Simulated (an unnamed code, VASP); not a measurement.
## MoSeS in two plane-wave programs

Wanted: the spread between two codes on one cell, functional and k mesh. The cell is taken from a series of runs on this material, whose earlier steps may have relaxed, scaled, displaced or heated it; both programs get it as it stands.

Calculated with the unnamed code; plane waves, with VASP 6.6.1 beside it; PBEsol.

## (1) The starting structure

The cell holds 3 atoms: 1 Mo, 1 S and 1 Se. Its edges and angles: a = 3.235 Å, b = 3.235 Å, c = 30.400 Å, α = 90.0°, β = 90.0°, γ = 120.0°. Vacuum lies along c.

## (2) the unnamed code: zone-centre phonons, PBEsol, pair 1

The unnamed code runs on its PAW soft_1 files.

Second derivatives magnify differences that forces hide, and they need a tight electronic threshold.

The input, input.yaml:

```yaml
crystal:
  lattice:
    - [3.23513927, 0.0, 0.0]
    - [-1.617569635, 2.8017127926, 0.0]
    - [0.0, 0.0, 30.4]
  atoms:
    - { symbol: Mo, position: [0.3333333333, 0.6666666667, 0.3297367233] }
    - { symbol: S, position: [0.6666666667, 0.3333333333, 0.3795264015] }
    - { symbol: Se, position: [0.6666666667, 0.3333333333, 0.2742895067] }
  periodic: [true, true, false]
kpoints:
  mp_grid: { grid: [12, 12, 1] }
hamiltonian:
  xc: pbesol
  pseudopotentials: { kind: paw, paw: { folder: soft_1 }, xc_functional: pbe }
scf:
  occupations: { method: fixed }
output:
  eigenvalues: true
phonons:
  method: dfpt
```

Started as:

```console
$ dft run input.yaml --threads 4 --pin off --max-ram 16384MiB --backend cpu --events-out ev --progress --plain --runs-dir out
```

Numbers of over 12 decimals in the logs are rounded to 6 here.

The log of the run:

```text
Engine: dft, aarch64-unknown-linux-gnu
Pseudopotentials: kind: paw
Pseudopotential: Mo, paw, valence charge 14, recommended cutoff 420 eV (normal), soft_1/Mo.paw
Pseudopotential: S, paw, valence charge 6, recommended cutoff 420 eV (normal), soft_1/S.paw
Pseudopotential: Se, paw, valence charge 16, recommended cutoff 420 eV (normal), soft_1/Se.paw
Functional definition: PBEsol
  exchange = pbesol_x
  correlation = pbesol_c
Crystal: 3 atoms, lattice volume = 275.544 Å³
Basis set: ecut = 420 eV, 5477 PW (Γ), exchange–correlation on 48×48×432 points (8 copies of the dense FFT grid, shifted against one another)
Bands: 22, of which v1, the nominal top of the filled ones, is band 18 counted from 1 (17 counted from 0)
Symmetry: 6 space group operations
k-points: 43 of 144 (irreducible under 2 space group operations, time reversal used)
Non-local potential: Mo, projectors of the file, l = 0: 3, l = 1: 2, l = 2: 2, l = 3: 1
Non-local potential: S, projectors of the file, l = 0: 2, l = 1: 2, l = 2: 1
Non-local potential: Se, projectors of the file, l = 0: 2, l = 1: 2, l = 2: 3, l = 3: 1
PAW form: soft (Blöchl's): semilocal exchange-correlation on the pseudo side does not see the compensation charge
PAW frozen core: Mo, regenerated for the run's functional, and the local potential with it (the file was generated under x = pbe(κ = 0.804, μ = 0.219515), c = pbe(β = 0.066725))
PAW frozen core: S, regenerated for the run's functional, and the local potential with it (the file was generated under x = pbe(κ = 0.804, μ = 0.219515), c = pbe(β = 0.066725))
PAW frozen core: Se, regenerated for the run's functional, and the local potential with it (the file was generated under x = pbe(κ = 0.804, μ = 0.219515), c = pbe(β = 0.066725))
PAW one-centre angular grid: Mo, 590 points (default); XC on 64 Gauss nodes
PAW one-centre angular grid: S, 110 points (default); XC on 64 Gauss nodes
PAW one-centre angular grid: Se, 590 points (default); XC on 64 Gauss nodes
Initial density: superposition of atomic densities (neutral atoms: chi_scale 0, normalization atom)
Initial wavefunctions: pseudopotential atomic-orbital guess
Functional: x = pbesol(κ = 0.804, μ = 0.123457), c = pbesol(β = 0.046)
SCF iter   1: F=—  HF=-11210.364638 eV  |F-HF|=—  |Δ(HF+E_count)|=         —  Δρ=3.59e-2  dr2=5.37e0  ethr=3.10e-3  ⟨swp⟩=7.5  Hψ=5523  notcnv=0  defer=74
preconditioner: auto → Resta (q_TF=auto, 1.943 Å⁻¹)  ε∞=2.2  [insulator: Δε(μ)=1.763 eV  Ē_g=8.684 eV  n_scr=18 (ndim 8)  ℏωp=9.5 eV  f_vac=0.764  ε∞_Penn≈2.2  vacuum switching on, ρ_ref=5.5e-3 e/Å³]
SCF iter   2: F=—  HF=-11209.875889 eV  |F-HF|=—  |Δ(HF+E_count)|=   4.89e-1  Δρ=2.65e-2  dr2=6.04e0  ethr=3.10e-3  ⟨swp⟩=4.9  Hψ=2996  notcnv=0  defer=77
SCF iter   3: F=—  HF=-11209.140624 eV  |F-HF|=—  |Δ(HF+E_count)|=   7.35e-1  Δρ=1.04e-2  dr2=2.93e-1  ethr=3.10e-3  ⟨swp⟩=5.1  Hψ=2524  notcnv=0  defer=76
SCF iter   4: F=—  HF=-11209.077468 eV  |F-HF|=—  |Δ(HF+E_count)|=   6.32e-2  Δρ=2.55e-3  dr2=2.18e-2  ethr=8.13e-4  ⟨swp⟩=3.3  Hψ=1876  notcnv=0  defer=81
SCF iter   5: F=—  HF=-11209.083815 eV  |F-HF|=—  |Δ(HF+E_count)|=   6.35e-3  Δρ=1.67e-3  dr2=8.94e-2  ethr=6.05e-5  ⟨swp⟩=5.1  Hψ=2305  notcnv=0  defer=86
SCF iter   6: F=—  HF=-11209.076161 eV  |F-HF|=—  |Δ(HF+E_count)|=   7.65e-3  Δρ=2.87e-4  dr2=2.41e-4  ethr=6.05e-5  ⟨swp⟩=4.0  Hψ=1460  notcnv=0  defer=86
SCF iter   7: F=—  HF=-11209.076362 eV  |F-HF|=—  |Δ(HF+E_count)|=   2.01e-4  Δρ=1.14e-4  dr2=3.81e-5  ethr=6.69e-7  ⟨swp⟩=3.9  Hψ=2409  notcnv=0  defer=86
SCF iter   8: F=—  HF=-11209.076375 eV  |F-HF|=—  |Δ(HF+E_count)|=   1.28e-5  Δρ=3.97e-5  dr2=7.01e-6  ethr=1.06e-7  ⟨swp⟩=3.1  Hψ=1986  notcnv=0  defer=85
SCF iter   9: F=—  HF=-11209.076377 eV  |F-HF|=—  |Δ(HF+E_count)|=   2.29e-6  Δρ=1.25e-5  dr2=9.19e-7  ethr=1.95e-8  ⟨swp⟩=3.0  Hψ=2027  notcnv=0  defer=84
SCF iter  10: F=—  HF=-11209.076369 eV  |F-HF|=—  |Δ(HF+E_count)|=   8.35e-6  Δρ=4.06e-6  dr2=7.87e-8  ethr=2.55e-9  ⟨swp⟩=3.4  Hψ=2136  notcnv=0  defer=84
SCF iter  11: F=—  HF=-11209.076369 eV  |F-HF|=—  |Δ(HF+E_count)|=   3.05e-8  Δρ=9.09e-7  dr2=3.75e-9  ethr=2.19e-10  ⟨swp⟩=3.0  Hψ=1986  notcnv=0  defer=81
SCF iter  12: F=—  HF=-11209.076369 eV  |F-HF|=—  |Δ(HF+E_count)|=   5.17e-9  Δρ=7.43e-7  dr2=4.44e-9  ethr=1.04e-11  ⟨swp⟩=4.3  Hψ=2315  notcnv=0  defer=81
SCF iter  13: F=—  HF=-11209.076369 eV  |F-HF|=—  |Δ(HF+E_count)|=  1.16e-10  Δρ=1.93e-7  dr2=2.52e-10  ethr=1.04e-11  ⟨swp⟩=2.4  Hψ=1261  notcnv=0  defer=81
SCF iter  14: F=-11209.076369 eV  HF=-11209.076369 eV  |F-HF|=8.55e-11  |Δ(HF+E_count)|=  4.87e-10  Δρ=6.36e-8  dr2=1.58e-11  ethr=1.00e-12  ⟨swp⟩=20.0  Hψ=9416  notcnv=0
SCF 1 converged in 14 iterations: F = -11209.076369 eV  dr2 = 1.58e-11
  greatest PAW one-centre occupation: 1.000 electrons in one spin orbital (limit 2), on the Se atom at site 2 (counted from 0), in its partial waves of l = 2
DFPT response loops at Γ: preconditioner auto → none (the input reference at scf.mixing.eps_inf says where Resta's filter doesn't serve); β = 0.50; Broyden in place of MSR1
SCF converged after 14 iterations
Free energy (F): -11209.076369 eV
Harris-Foulkes:  -11209.076369 eV  (|F-HF|=8.55e-11)
Internal energy: -11209.076369 eV  (E = F + TS)
E sigma→0 (E₀):  -11209.076369 eV
Fermi energy:    -5.678854 eV
--- Per-component energies (eV) ---
  E_band       = -1099.384982
  E_kinetic    = 639.046681
  E_local      = -82947.636969  (includes V_loc(G=0)·N_el)
  E_nonlocal   = -167.958193
  E_hartree    = 41064.546436
  E_xc         = -348.079208
  E_vxc        = -392.476014  (∫ρ·V_xc dr)
  E_paw        = -5832.717896  (= ΣΔE_a)
  E_vpaw       = -359.452537  (= ΣTr[D̂ρ^β])
  E_aug_tail   = -0.000331  (compensation charges beyond the density's cutoff)
  E_ewald      = 36382.443411
  E_core_change = 1.279701  (= ΣΔE_core)
  E_smearing   = -0.000000  (= −TS)
  E_closure    = 0.000000  (closes the sum)
  Σ components = -11209.076369   (vs F -11209.076369, Δ=0.00e0)
--- Band table (eV; the first three rows and the last of 43) ---
  k-point 0: bands = [... 14 lower, -7.5818, -6.9469, -6.9469, -5.6789, -2.8345, -2.8345, -2.4715, -2.4715]
  k-point 1: bands = [... 14 lower, -7.8469, -7.0849, -6.8140, -5.7172, -3.0279, -2.8577, -2.7232, -2.5560]
  k-point 2: bands = [... 14 lower, -8.0051, -7.3240, -6.8129, -5.9305, -3.5189, -3.0882, -2.9709, -2.2568]
  k-point 42: bands = [... 14 lower, -8.8888, -8.5910, -7.2965, -6.1667, -3.6860, -3.0793, -2.6793, -1.2639]
--- Phonons (Γ-DFPT): 6 representative perturbations + reference, on 43 of 144 k-points (Σ response iterations 32) ---
  k mesh reduced under 2 symmetry operations, with k and −k counted as one. Each operation leaves every solved perturbation unchanged. A smaller set is not used because it would not reduce the number of displacements times k-points to solve
  ASR residual: 1.599e-4 → 0.000e0 eV/Å²; symmetrization residual: 1.190e-5 eV/Å²
  ASR residual per site (eV/Å²): 1.60e-4 3.49e-5 2.43e-5
  Γ frequencies (cm⁻¹): 0.00 0.00 0.00 205.62 205.62 290.30 350.56 350.56 437.90
  non-analytic LO–TO correction: not included (Born effective charges unavailable; polar crystals: no LO–TO splitting at Γ)
```

Wall time 70 s (4 threads of Arm Neoverse V1, shared host); peak memory 1.3 GiB.

[end of part 1 of 3]

[Lines on the potential files, build, host, timing and source positions are cut from VASP's logs without a mark.]

[Logs are printed without paths, hosts, clocks, repeated set-up lines and the standing remarks that a program may print on its own settings, such as how far it seeks lower states.]

[Hosts, paths, dates, database ids (printed as entryN), source tags and the programs' standing remarks are cut or masked in the printed files.]

[VASP runs that did not converge can be left out without a line of their own.]
